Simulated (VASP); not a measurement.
Write the native input for VASP 6.6.1 that does the following.

```yaml
Task: single point
Functional: PBE
Potentials_or_basis: VASP PAW PBE potentials, release 64 (N, Sb, B)
Cutoff: 520 eV
k_mesh: 8 × 8 × 8
Occupations: fermi-dirac, width 0.02 eV
Spin: no spin polarisation
Dipole_correction: no
Further_INCAR_settings: ALGO = Fast; EDIFF = 1e-06; NBANDS = 16
```

The structure of B2SbN lies in POSCAR:

```
B2SbN
1.0
    1.6237561261      0.9374760365      5.3228134219
   -1.6237561261      0.9374760365      5.3228134219
    0.0000000000     -1.8749520730      5.3228134219
N Sb B
1 1 2
Direct
    0.0059703807      0.0059703807      0.0059703807
    0.5004286978      0.5004286978      0.5004286978
    0.6419502598      0.6419502598      0.6419502598
    0.1016506617      0.1016506617      0.1016506617
```

The cell was built by a generator and needn't be a form met in nature.

One way to write it, as run:

INCAR

```
SYSTEM = B2SbN
PREC     = Accurate       ! precision mode
ENCUT    = 520            ! plane-wave cutoff, eV
EDIFF    = 1E-6           ! SCF threshold, eV
ISMEAR   = -1             ! smearing method
SIGMA    = 0.02           ! smearing width, eV
LREAL    = .False.        ! projectors in reciprocal space
LASPH    = .True.         ! aspherical terms in the spheres
NELM     = 100            ! most SCF steps
ALGO     = Fast           ! electronic algorithm
ISIF     = 2              ! what is computed and relaxed
LWAVE    = .False.        ! write WAVECAR
LCHARG   = .False.        ! write CHGCAR
GGA      = PE             ! functional
NBANDS   = 16             ! bands
```

KPOINTS

```
regular mesh
0
Gamma
  8 8 8
  0 0 0
```

Potentials or basis: VASP PAW PBE potentials, release 64 (N, Sb, B).

Command:

```sh
$ cat potpaw_PBE.64/N/POTCAR potpaw_PBE.64/Sb/POTCAR potpaw_PBE.64/B/POTCAR > POTCAR
$ mpirun -np 1 vasp_std > vasp.out
```

Results of the run:

- Pressure: 2.4 GPa
- Largest force: 0.275 eV/Å
- Band gap on the k mesh: none (metal or under the smearing width)

Run time: 87 s on 1 thread of Intel(R) Xeon(R) Platinum 8559C (Emerald Rapids), on a shared host, peak memory 0.27 GiB.
